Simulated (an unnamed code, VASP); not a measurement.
# GaBiH2 in VASP and in the unnamed code

Contents of INCAR:

```
SYSTEM = GaBiH2
  PREC = Accurate
  ENCUT = 520
  EDIFF = 1E-7
  ISMEAR = 0
  SIGMA = 0.05
  LREAL = .False.
  LASPH = .True.
  NELM = 100
  ALGO = Fast
  ISIF = 2
  LWAVE = .False.
  LCHARG = .True.
  LDIPOL = .True.
  IDIPOL = 3
  DIPOL = 0.5 0.5 0.388
  GGA = PE
  IVDW = 12
  LELF = .True.
  LVHAR = .True.
  LVACPOTAV = .True.
  NBANDS = 40
```

Contents of KPOINTS:

```
Automatic mesh
0
Gamma
  6 6 1
  0 0 0
```

POSCAR

```
GaBiH2
1.0
    4.5372803973      0.0000000000      0.0000000000
   -2.2686401987      3.9294000882      0.0000000000
    0.0000000000      0.0000000000     25.8582420317
Ga Bi H
2 2 4
Direct
    0.3333333333      0.6666666667      0.2748435897
    0.8888888889      1.0000000000      0.5370083961
    0.6666666667      0.3333333333      0.2433009407
    0.5555555556      1.3333333333      0.5054657471
    0.3333333333      0.6666666667      0.3356423459
    0.6666666667      0.3333333333      0.1740257514
    0.8888888889      1.0000000000      0.5978071523
    0.5555555556      1.3333333333      0.4361905578
```

Input for the unnamed code:

```yaml
crystal:
  lattice:
    - [4.5372803973, 0.0, 0.0]
    - [-2.2686401987, 3.9294000882, 0.0]
    - [0.0, 0.0, 25.8582420317]
  atoms:
    - { symbol: Ga, position: [0.3333333333, 0.6666666667, 0.2748435897] }
    - { symbol: Bi, position: [0.6666666667, 0.3333333333, 0.2433009407] }
    - { symbol: H, position: [0.3333333333, 0.6666666667, 0.3356423459] }
    - { symbol: H, position: [0.6666666667, 0.3333333333, 0.1740257514] }
    - { symbol: Ga, position: [0.8888888889, 1.0, 0.5370083961] }
    - { symbol: Bi, position: [0.5555555556, 1.3333333333, 0.5054657471] }
    - { symbol: H, position: [0.8888888889, 1.0, 0.5978071523] }
    - { symbol: H, position: [0.5555555556, 1.3333333333, 0.4361905578] }
basis:
  ecutwfc: 420
kpoints:
  mp_grid: { grid: [6, 6, 1] }
hamiltonian:
  xc: pbe
  dispersion: d3bj
scf:
  occupations: { method: gaussian, width: 0.05 }
output:
  forces: true
  eigenvalues: true
efield:
  axis: 3
  dipole_correction: true
  ramp_width: 0.04
```

Alike in both runs: task single point; functional PBE; dispersion D3(BJ); k mesh 6 × 6 × 1; occupations gaussian, width 0.05 eV; no spin polarisation.

```csv
,VASP,unnamed code
version,VASP 6.6.1,unnamed code
potentials or method,"VASP PAW PBE potentials, release 64 (Ga_d, Bi_d, H)","scalar-relativistic, plane waves, PAW"
plane-wave cutoff (eV),520,420
valence electrons in the cell,60,60
```

The unnamed code gave:

| Property | Result |
| --- | --- |
| gap on the k mesh at the Fermi level (eV) | 0.09 |
| least direct gap on the mesh (eV) | 0.09 |
| rms of the force components (eV/Å) | 0.015 |

**Question.** Estimate VASP's values.

**Answer.** gap on the k mesh at the Fermi level (eV): 0.08; least direct gap on the mesh (eV): 0.08; rms of the force components (eV/Å): 0.017.

Caveats: spin-orbit coupling is left out, which as a rule narrows the gap of such compounds by several tenths of an eV.

Cost of the runs:

|  | VASP | unnamed code |
| --- | --- | --- |
| wall time | not given | 31 s |
| run on | 1 core | 1 thread |
| processor | Intel Xeon Platinum 8259CL (Skylake/Cascade Lake) | Intel Xeon Platinum 8259CL (Skylake/Cascade Lake) |
| launch command | `mpirun -np 1 vasp_std > vasp.out` | `dft run input.yaml --threads 1 --pin off --max-ram 3072MiB --backend cpu --events-out ev --progress --plain --runs-dir out` |

Each time is that of a single run on a shared host, so it is rough. A run may also have computed things that aren't shown. The unnamed code was a development build.
